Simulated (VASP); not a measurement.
These are PBE GGA, VASP's PBE PAW potentials (set 64) (plane waves; VASP) values and carry that method's errors.

VASP ran on this input.

### INCAR
```
# general
SYSTEM =Ta16F
PREC   =Normal
ENCUT  =400   # plane-wave cut-off (eV)
LREAL  =.FALSE.   # projection in real space or not
LASPH  =.TRUE.   # aspherical one-centre terms

# electronic loop
EDIFF  =1E-5   # SCF stop (eV)
NELM   =100   # most electronic steps
NELMIN =4
ALGO   =Normal
LMAXMIX=6   # l cut-off of mixed one-centre charges

# smearing
ISMEAR =1
SIGMA  =0.1   # width (eV)

# functional
GGA    =PE

# ions
IBRION =2
NSW    =120   # most ionic steps
ISIF   =2
EDIFFG =-0.03   # ionic stop

# output
LWAVE  =.TRUE.
LCHARG =.FALSE.

# other
LDIPOL =.TRUE.
IDIPOL =3
DIPOL  =0.5 0.5 0.5
```

**POSCAR**
```
Ta16F
1.0
  6.6175636850   0.0000000000   0.0000000000
  3.3087818425   4.6793244014   0.0000000000
  0.0000000000   0.0000000000  21.0562424022
Ta F
16 1
Direct
  0.7495157165   0.4990241777   0.3385593222
  0.2514601057   0.4990241777   0.3385593222
  0.7504299762   0.9991400476   0.3379749455
  0.2498692260   0.0002615479   0.3388787992
  0.0011154050   0.9993624539   0.4442495722
  0.4995221411   0.9993624539   0.4442495722
  0.9995302643   0.5009394714   0.4442462943
  0.5011571446   0.4976857108   0.4440444857
  0.7517620756   0.5002351172   0.5550109409
  0.2480028073   0.5002351172   0.5550109409
  0.7499557891   0.0000884219   0.5556798846
  0.2506592278   0.9986815443   0.5576718135
  0.9933002382   0.9997615007   0.6651161029
  0.5069382611   0.9997615007   0.6651161029
  0.9916293509   0.5167412981   0.6618389974
  0.5060073271   0.4879853459   0.6561554243
  0.1866449435   0.1267101131   0.7291654793
```

**KPOINTS**
```
K-points
0
Gamma
5 6 1
0 0 0
```

POTCAR, in this order: Ta F (PBE.64 set). Program: vasp_std.

The resulting files:

File OSZICAR:
```
       N       E                     dE             d eps       ncg     rms          rms(c)
DAV:   1     0.359587152830E+03    0.35959E+03   -0.27845E+04  1680   0.106E+03
DAV:   2    -0.137645557841E+03   -0.49723E+03   -0.48264E+03  2416   0.214E+02
DAV:   3    -0.197246240946E+03   -0.59601E+02   -0.57256E+02  1992   0.785E+01
DAV:   4    -0.202872203550E+03   -0.56260E+01   -0.54756E+01  2800   0.203E+01
DAV:   5    -0.203080755286E+03   -0.20855E+00   -0.20488E+00  2492   0.387E+00    0.532E+01
DAV:   6    -0.208332517965E+03   -0.52518E+01   -0.22070E+02  2440   0.323E+01    0.282E+01
DAV:   7    -0.224361978994E+03   -0.16029E+02   -0.45122E+02  2652   0.496E+01    0.278E+01
DAV:   8    -0.286987232028E+03   -0.62625E+02   -0.11068E+03  3120   0.704E+01    0.326E+01
DAV:   9    -0.186478603890E+03    0.10051E+03   -0.32230E+02  2932   0.511E+01    0.133E+01
DAV:  10    -0.186719797718E+03   -0.24119E+00   -0.12987E+02  2784   0.219E+01    0.580E+00
DAV:  11    -0.187008433706E+03   -0.28864E+00   -0.26641E+01  2720   0.114E+01    0.288E+00
DAV:  12    -0.187188916386E+03   -0.18048E+00   -0.29498E+00  2736   0.401E+00    0.221E+00
DAV:  13    -0.187225141175E+03   -0.36225E-01   -0.39566E-01  2544   0.130E+00    0.183E+00
DAV:  14    -0.187171615283E+03    0.53526E-01   -0.19330E-01  2688   0.108E+00    0.113E+00
DAV:  15    -0.187137299897E+03    0.34315E-01   -0.14998E-01  2408   0.101E+00    0.477E-01
DAV:  16    -0.187140362971E+03   -0.30631E-02   -0.53780E-02  2768   0.581E-01    0.507E-01
DAV:  17    -0.187136916907E+03    0.34461E-02   -0.11355E-02  2472   0.309E-01    0.346E-01
DAV:  18    -0.187134155625E+03    0.27613E-02   -0.93398E-03  2824   0.277E-01    0.178E-01
DAV:  19    -0.187133992085E+03    0.16354E-03   -0.26642E-03  2208   0.166E-01    0.706E-02
DAV:  20    -0.187133944263E+03    0.47822E-04   -0.63077E-04  2808   0.682E-02    0.417E-02
DAV:  21    -0.187133976526E+03   -0.32263E-04   -0.27315E-04  2608   0.440E-02    0.286E-02
DAV:  22    -0.187133997592E+03   -0.21066E-04   -0.91714E-05  1968   0.273E-02    0.160E-02
DAV:  23    -0.187134051864E+03   -0.54272E-04   -0.35918E-05  1376   0.184E-02    0.164E-02
DAV:  24    -0.187134096035E+03   -0.44171E-04   -0.22031E-05  1256   0.133E-02    0.149E-02
DAV:  25    -0.187134156792E+03   -0.60757E-04   -0.42449E-05  1440   0.185E-02    0.622E-03
DAV:  26    -0.187134218809E+03   -0.62017E-04   -0.12458E-05  1096   0.114E-02    0.555E-03
DAV:  27    -0.187134274621E+03   -0.55812E-04   -0.72513E-06  1040   0.844E-03    0.418E-03
DAV:  28    -0.187134332512E+03   -0.57891E-04   -0.55309E-06  1088   0.678E-03    0.424E-03
DAV:  29    -0.187134348031E+03   -0.15519E-04   -0.20053E-06  1024   0.473E-03    0.323E-03
DAV:  30    -0.187134360277E+03   -0.12246E-04   -0.15170E-06  1012   0.366E-03    0.215E-03
DAV:  31    -0.187134364732E+03   -0.44547E-05   -0.63900E-07  1012   0.248E-03
   1 F= -.18713436E+03 E0= -.18713681E+03  d E =-.187134E+03
       N       E                     dE             d eps       ncg     rms          rms(c)
DAV:   1    -0.187134523913E+03   -0.16364E-03   -0.72859E-02  1720   0.103E+00    0.456E-02
DAV:   2    -0.187134690140E+03   -0.16623E-03   -0.17193E-03  2280   0.140E-01    0.346E-02
DAV:   3    -0.187134829648E+03   -0.13951E-03   -0.16879E-03  2920   0.113E-01    0.567E-02
DAV:   4    -0.187134653065E+03    0.17658E-03   -0.10445E-03  2836   0.860E-02    0.223E-02
DAV:   5    -0.187134639898E+03    0.13166E-04   -0.99947E-05  2000   0.296E-02    0.106E-02
DAV:   6    -0.187134640059E+03   -0.16078E-06   -0.16425E-05  1016   0.156E-02
   2 F= -.18713464E+03 E0= -.18713708E+03  d E =-.275327E-03
       N       E                     dE             d eps       ncg     rms          rms(c)
DAV:   1    -0.187134635576E+03    0.43223E-05   -0.63682E-02  1688   0.960E-01    0.443E-02
DAV:   2    -0.187134790012E+03   -0.15444E-03   -0.15410E-03  2288   0.133E-01    0.348E-02
DAV:   3    -0.187134904889E+03   -0.11488E-03   -0.16347E-03  2848   0.111E-01    0.536E-02
DAV:   4    -0.187134748770E+03    0.15612E-03   -0.91390E-04  2812   0.805E-02    0.209E-02
DAV:   5    -0.187134736503E+03    0.12267E-04   -0.89418E-05  1920   0.280E-02    0.991E-03
DAV:   6    -0.187134736569E+03   -0.65534E-07   -0.14903E-05  1016   0.148E-02
   3 F= -.18713474E+03 E0= -.18713717E+03  d E =-.371837E-03
```

### OUTCAR
```
------------------------ aborting loop because EDIFF is reached ----------------------------------------
  FORCE on cell =-STRESS in cart. coord.  units (eV):
  Direction    XX          YY          ZZ          XY          YZ          ZX
  --------------------------------------------------------------------------------------
  Total       -9.5560723     -8.1318680     -1.6981542      0.0000000      0.1523351      0.0000000
  in kB      -23.4816092    -19.9819904     -4.1727806      0.0000000      0.3743247      0.0000000
  external PRESSURE =     -15.8787934 kB  Pullay stress =       0.0000000 kB
  volume of cell :      652.02
      direct lattice vectors                 reciprocal lattice vectors
     6.617563685  0.000000000  0.000000000     0.151113015 -0.106853032  0.000000000
     3.308781843  4.679324401  0.000000000     0.000000000  0.213706064  0.000000000
     0.000000000  0.000000000 21.056242402     0.000000000  0.000000000  0.047491854
 POSITION                                       TOTAL-FORCE (eV/Angst)
 -----------------------------------------------------------------------------------
      6.61095      2.33450      7.12935        -0.001400     -0.003379      0.011551
      3.31540      2.33450      7.12935         0.001400     -0.003379      0.011551
      8.27195      4.67579      7.11892        -0.000000     -0.003239      0.006967
      1.65439      0.00038      7.13732        -0.000000     -0.004773      0.012067
      3.31285      4.67600      9.35495         0.001304     -0.000432      0.005455
      6.61349      4.67600      9.35495        -0.001304     -0.000432      0.005455
      8.27195      2.34339      9.35472         0.000000     -0.006939     -0.002225
      4.96317      2.32942      9.35150        -0.000000     -0.000237     -0.002981
      6.63001      2.34017     11.68562        -0.005831      0.009154      0.007966
      3.29633      2.34017     11.68562         0.005831      0.009154      0.007966
      4.96317      0.00028     11.69793        -0.000000     -0.004707      0.014736
      4.96317      4.67516     11.74115        -0.000000     -0.013638     -0.003421
      9.88235      4.67782     14.00464        -0.009638     -0.001678     -0.025056
      6.66156      4.67782     14.00464         0.009638     -0.001678     -0.025056
      8.27195      2.41768     13.93647        -0.000000      0.009577     -0.015536
      4.96317      2.28388     13.81708        -0.000000     -0.001651     -0.003723
      1.65439      0.59522     15.34896         0.000000      0.018276     -0.005716
 -----------------------------------------------------------------------------------
    total drift:                                0.000278      0.000106      0.001172
  FREE ENERGIE OF THE ION-ELECTRON SYSTEM (eV)
  ---------------------------------------------------
  free  energy   TOTEN  =      -187.1347365689 eV

  energy  without entropy=     -187.1420466283  energy(sigma->0) =     -187.13717326

 reached required accuracy - stopping structural energy minimisation
```
(Selected blocks of OUTCAR.)

CONTCAR:
```
Ta16F
   1.00000000000000
     6.6175636850000004    0.0000000000000000    0.0000000000000000
     3.3087818425000002    4.6793244013999997    0.0000000000000000
     0.0000000000000000    0.0000000000000000   21.0562424021999988
  Ta              F
    16     1
Direct
     0.7495519669752793    0.4988958076512204    0.3385859967531594
     0.2515522252734985    0.4988958076512204    0.3385859967531594
     0.7503780539713271    0.9992438920573530    0.3380908023135578
     0.2499595855187324    0.0000808288625405    0.3389645674452091
     0.0009704016280741    0.9992898327718659    0.4442840861233917
     0.4997397656000601    0.9992898327718659    0.4442840861233917
     0.9996018178862439    0.5007963642275121    0.4442729409474987
     0.5010944832472847    0.4978110335054308    0.4441200679384726
     0.7518266759578067    0.5001091184450569    0.5549717510474790
     0.2480642056971310    0.5001091184450569    0.5549717510474790
     0.7499697263061056    0.0000605474877907    0.5555563614393588
     0.2504453527918397    0.9991092943163188    0.5576090882723586
     0.9935133048112313    0.9996776005194218    0.6651063799990842
     0.5068090946693469    0.9996776005194218    0.6651063799990842
     0.9916636564239736    0.5166726870520512    0.6618685768651228
     0.5059609804486950    0.4880780392026119    0.6561987854838285
     0.1863987027933631    0.1272025945132756    0.7289503816483583
```

At this cut-off the stress carries a Pulay error, which pulls relaxed volumes low.

The cell is a thin slab with vacuum, built from Ta (bcc): (110) face, F adsorbed.
